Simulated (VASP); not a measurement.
YSb (rocksalt): a r²SCAN single-point calculation in VASP

INCAR

```
ALGO = Normal
ISMEAR = -1
LASPH = .TRUE.
LWAVE = .FALSE.
NBANDS = 15
LREAL = .FALSE.
NSW = 0
METAGGA = R2SCAN
NELM = 120
IBRION = -1
EDIFF = 1E-7
LCHARG = .FALSE.
ENCUT = 520
PREC = Accurate
ISIF = 2
SIGMA = 0.02
```

KPOINTS

```
KPOINTS created by Atomic Simulation Environment
0
Gamma
8 8 8
0 0 0
```

KPOINTS_OPT

```
special points
6
Reciprocal
0.0000000000 0.0000000000 0.0000000000 1
0.5000000000 0.0000000000 0.5000000000 1
0.5000000000 0.2500000000 0.7500000000 1
0.3750000000 0.3750000000 0.7500000000 1
0.5000000000 0.5000000000 0.5000000000 1
0.6250000000 0.2500000000 0.6250000000 1
```

POSCAR

```
Y  Sb
 1.0000000000000000
     0.0000000000000000    3.1049348275000002    3.1049348275000002
     3.1049348275000002    0.0000000000000000    3.1049348275000002
     3.1049348275000002    3.1049348275000002    0.0000000000000000
 Y   Sb
   1   1
Cartesian
  0.0000000000000000  0.0000000000000000  0.0000000000000000
  3.1049348274999997  3.1049348274999997  3.1049348274999997
```

VASP ran with the recommended PBE PAW datasets (16 valence electrons in the cell).

From OUTCAR

```
k-points           NKPTS =     29   k-points in BZ     NKDIM =     29   number of bands    NBANDS=     15

   NELECT =      16.0000    total number of electrons

   dimension x,y,z NGX =    36 NGY =   36 NGZ =   36
   dimension x,y,z NGXF=    72 NGYF=   72 NGZF=   72

  energy-cutoff  :      520.00
  volume of cell :       59.87
      direct lattice vectors                 reciprocal lattice vectors
     0.000000000  3.104934828  3.104934828    -0.161033976  0.161033976  0.161033976
     3.104934828  0.000000000  3.104934828     0.161033976 -0.161033976  0.161033976
     3.104934828  3.104934828  0.000000000     0.161033976  0.161033976 -0.161033976

 k-points in reciprocal lattice and weights: KPOINTS created by Atomic Simulation Env
   0.00000000  0.00000000  0.00000000       0.002
   0.12500000  0.00000000  0.00000000       0.016
   0.25000000  0.00000000  0.00000000       0.016
   0.37500000  0.00000000  0.00000000       0.016
   0.50000000  0.00000000  0.00000000       0.008
   0.12500000  0.12500000  0.00000000       0.012
   0.25000000  0.12500000  0.00000000       0.047
   0.37500000  0.12500000  0.00000000       0.047
   ...

 E-fermi :   4.9901

 k-point     1 :       0.0000    0.0000    0.0000
  band No.  band energies     occupation
      1     -39.4603      2.00000
      2     -18.7524      2.00000
      3     -18.7524      2.00000
      4     -18.7524      2.00000
      5      -5.1934      2.00000
      6       5.6742      0.00000
      7       5.6742      0.00000
      8       5.6742      0.00000
      9       6.3699      0.00000
     10       6.3699      0.00000
     11       6.3699      0.00000
     12       6.8574      0.00000
     13       6.8574      0.00000
     14       9.6579      0.00000
     15      12.1965      0.00000

 k-point     2 :       0.1250    0.0000    0.0000
  band No.  band energies     occupation
      1     -39.4596      2.00000
      2     -18.7673      2.00000
      3     -18.7529      2.00000
      4     -18.7529      2.00000
      5      -5.0271      2.00000
      6       4.3675      2.00000
      7       4.8244      1.99949
      8       4.8244      1.99949
      9       6.6133      0.00000
     10       6.6133      0.00000
     11       6.8488      0.00000
     12       7.9064      0.00000
     13       7.9065      0.00000
     14      10.5626      0.00000
     15      12.6273      0.00000

 k-point     3 :       0.2500    0.0000    0.0000
  band No.  band energies     occupation
      1     -39.4578      2.00000
      2     -18.8029      2.00000
      3     -18.7543      2.00000
      4     -18.7543      2.00000
      5      -4.5734      2.00000
      6       2.6566      2.00000
      7       3.9114      2.00000
      8       3.9114      2.00000
      9       7.1261      0.00000
     10       7.1261      0.00000
     11       7.1697      0.00000
     12       9.5442      0.00000
     13       9.5442      0.00000
     14      11.3430      0.00000
     15      13.3475      0.00000

 k-point     4 :       0.3750    0.0000    0.0000
  band No.  band energies     occupation
      1     -39.4561      2.00000
      2     -18.8380      2.00000
      3     -18.7557      2.00000
      4     -18.7557      2.00000
      5      -4.0005      2.00000
      6       1.2917      2.00000
      7       3.3346      2.00000
      8       3.3346      2.00000
      9       7.7050      0.00000
     10       7.8239      0.00000
     11       7.8239      0.00000
     12      10.0085      0.00000
     13      11.0208      0.00000
     14      11.0208      0.00000
     15      12.6511      0.00000

 k-point     5 :       0.5000    0.0000    0.0000
  band No.  band energies     occupation
      1     -39.4553      2.00000
      2     -18.8524      2.00000
      3     -18.7563      2.00000
      4     -18.7563      2.00000
      5      -3.6993      2.00000
      6       0.7254      2.00000
      7       3.1388      2.00000
      8       3.1388      2.00000
      9       8.2389      0.00000
     10       8.2389      0.00000
     11       8.5398      0.00000
     12       8.7712      0.00000
     13      11.3772      0.00000
     14      11.3772      0.00000
     15      12.3610      0.00000

 k-point     6 :       0.1250    0.1250    0.0000
  band No.  band energies     occupation
      1     -39.4594      2.00000
      2     -18.7644      2.00000
      3     -18.7570      2.00000
      4     -18.7570      2.00000
      5      -4.9797      2.00000
      6       3.8989      2.00000
      7       4.9691      1.48033
      8       4.9691      1.48033
      9       6.0564      0.00000
     10       6.9636      0.00000
     11       7.3932      0.00000
     12       7.3932      0.00000
     13       8.0402      0.00000
     14      11.1242      0.00000
     15      12.8033      0.00000

 k-point     7 :       0.2500    0.1250    0.0000
  band No.  band energies     occupation
      1     -39.4579      2.00000
      2     -18.7909      2.00000
      3     -18.7610      2.00000
      4     -18.7576      2.00000
      5      -4.6451      2.00000
      6       2.8243      2.00000
      7       4.0769      2.00000
      8       4.3198      2.00000
      9       6.2429      0.00000
     10       7.2595      0.00000
     11       7.7375      0.00000
     12       8.4884      0.00000
     13       9.2252      0.00000
     14      12.1658      0.00000
     15      13.3690      0.00000

 k-point     8 :       0.3750    0.1250    0.0000
  band No.  band energies     occupation
      1     -39.4561      2.00000
      2     -18.8249      2.00000
      3     -18.7624      2.00000
      4     -18.7603      2.00000
      5      -4.1414      2.00000
      6       1.7136      2.00000
      7       3.2952      2.00000
      8       3.6453      2.00000
      9       6.7805      0.00000
     10       7.9196      0.00000
     11       8.1618      0.00000
     12       9.6169      0.00000
     13      10.2305      0.00000
     14      11.4709      0.00000
     15      12.5743      0.00000

 k-point     9 :       0.5000    0.1250    0.0000
  band No.  band energies     occupation
      1     -39.4550      2.00000
      2     -18.8451      2.00000
      3     -18.7650      2.00000
      4     -18.7605      2.00000
      5      -3.7491      2.00000
      6       0.9879      2.00000
      7       2.9950      2.00000
      8       3.2517      2.00000
      9       7.5440      0.00000
     10       8.3063      0.00000
     11       8.4852      0.00000
     12       9.4690      0.00000
     13      10.4463      0.00000
     14      11.1461      0.00000
     15      12.7513      0.00000

 k-point    10 :      -0.3750    0.1250    0.0000
  band No.  band energies     occupation
      1     -39.4553      2.00000
      2     -18.8404      2.00000
      3     -18.7686      2.00000
      4     -18.7564      2.00000
      5      -3.8300      2.00000
      6       1.1295      2.00000
      7       3.1101      2.00000
      8       3.2059      2.00000
      9       7.8250      0.00000
     10       7.8513      0.00000
     11       8.3585      0.00000
     12       9.7762      0.00000
     13      10.0062      0.00000
     14      11.6680      0.00000
     15      12.7365      0.00000

 k-point    11 :      -0.2500    0.1250    0.0000
  band No.  band energies     occupation
      1     -39.4567      2.00000
      2     -18.8142      2.00000
      3     -18.7682      2.00000
      4     -18.7525      2.00000
      5      -4.2983      2.00000
      6       2.0649      2.00000
      7       3.5110      2.00000
      8       3.5887      2.00000
      9       7.1644      0.00000
     10       7.4264      0.00000
     11       8.0153      0.00000
     12       8.9307      0.00000
     13      10.8617      0.00000
     14      11.1593      0.00000
     15      13.1377      0.00000

 k-point    12 :      -0.1250    0.1250    0.0000
  band No.  band energies     occupation
      1     -39.4585      2.00000
      2     -18.7836      2.00000
      3     -18.7620      2.00000
      4     -18.7510      2.00000
      5      -4.7727      2.00000
      6       3.3208      2.00000
      7       4.1173      2.00000
      8       4.3334      2.00000
      9       6.6854      0.00000
     10       7.1694      0.00000
     11       7.4548      0.00000
     12       7.7653      0.00000
     13       9.4146      0.00000
     14      11.5256      0.00000
     15      13.0566      0.00000

 k-point    13 :       0.2500    0.2500    0.0000
  band No.  band energies     occupation
      1     -39.4569      2.00000
      2     -18.7929      2.00000
      3     -18.7685      2.00000
      4     -18.7685      2.00000
      5      -4.4905      2.00000
      6       2.3601      2.00000
      7       4.4096      2.00000
      8       4.4096      2.00000
      9       5.4577      0.00000
     10       7.2405      0.00000
     11       8.5759      0.00000
     12       8.5759      0.00000
     13       8.8093      0.00000
     14      11.9945      0.00000
     15      14.0437      0.00000

 ...

  Total        0.0239300      0.0239300      0.0239300      0.0000000      0.0000000      0.0000000
  in kB        0.6404210      0.6404210      0.6404210      0.0000000      0.0000000      0.0000000
  external PRESSURE =       0.6404210 kB  Pullay stress =       0.0000000 kB

 POSITION                                       TOTAL-FORCE (eV/Angst)
 -----------------------------------------------------------------------------------
      0.00000      0.00000      0.00000         0.000000      0.000000      0.000000
      3.10493      3.10493      3.10493        -0.000000     -0.000000     -0.000000
 -----------------------------------------------------------------------------------
    total drift:                               -0.000000      0.000000      0.000000

  FREE ENERGIE OF THE ION-ELECTRON SYSTEM (eV)
  ---------------------------------------------------
  free  energy   TOTEN  =       -48.7913906665 eV

  energy  without entropy=      -48.7905257134  energy(sigma->0) =      -48.79095819
```

The gap between bands v and c is -0.86 eV (bands overlap: a metal). The least direct gap is 0.67 eV. The pressure is 0.1 GPa.

Band v is the last that the valence electrons fill when counted band by band, and c is the next.
